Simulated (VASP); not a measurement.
A periodic (001) film of Ge (diamond) under uniaxial in-plane strain along a face diagonal of the cubic cell (the other in-plane axis held fixed), normal axis and ions relaxed with LDA. Gaps from mBJ in VASP (PAW), without spin–orbit coupling, over mesh and path in the film cell's folded zone.

```csv
strain (%),gap (eV)
-1,0.680
+1,0.663
```

Task: Take the line through the two rows and predict the gap at +2 %.

Result: The slope is -0.009 eV per cent, which gives 0.671 + (-0.009)(+2) = 0.65 eV. The run gave 0.53 eV, -0.12 eV from the line, so the dependence isn't linear over this range; strain of either sign splits the degenerate band edges and lowers the gap, so the two rows lie on opposite sides of a peak.

The compound is Ge in the diamond structure.
